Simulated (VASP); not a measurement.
Level of theory: PBEsol GGA, VASP's PBE PAW potentials (set 64) (plane waves; VASP 6.6.1). For the alloy's cell: Run with 400 eV cut-off, 5×5×5 Γ-centred mesh, tetrahedra with Blöchl corrections, potentials Hg S Cd.

```
end member         E (eV/atom)  V (Å³/atom)  gap (eV)
-----------------  -----------  -----------  --------
CdS (zinc blende)      -3.4060        24.72      1.01
HgS (zinc blende)      -2.6392        25.52      0.00
```

An ordered cell with a fraction 0.50 of the second end member relaxes to

Space group P-4m2 (No. 115); a = 4.142 Å, b = 4.142 Å, c = 5.849 Å, α = 90.00°, β = 90.00°, γ = 90.00°

```tsv
atom	site	symmetry	x	y	z
Hg	1a	-4m2	0.0000	0.0000	0.0000
S	2g	2mm.	0.5000	0.0000	0.2530
Cd	1c	-4m2	0.5000	0.5000	0.5000
```
(The calculation used a cell of 8 atoms; values per cell refer to that cell.)

Unless said otherwise, spin-orbit coupling is left out, though it shifts the bands of the heavy elements here.

Question: Estimate the mixing energy, the deviation from a linear volume and the gap.

Answer: Its energy is -3.0192 eV/atom, so the mixing energy is 3 meV/atom. The volume of 25.09 Å³/atom lies -0.1 % from the linear mean. The cell is gapped, 0.19 eV.
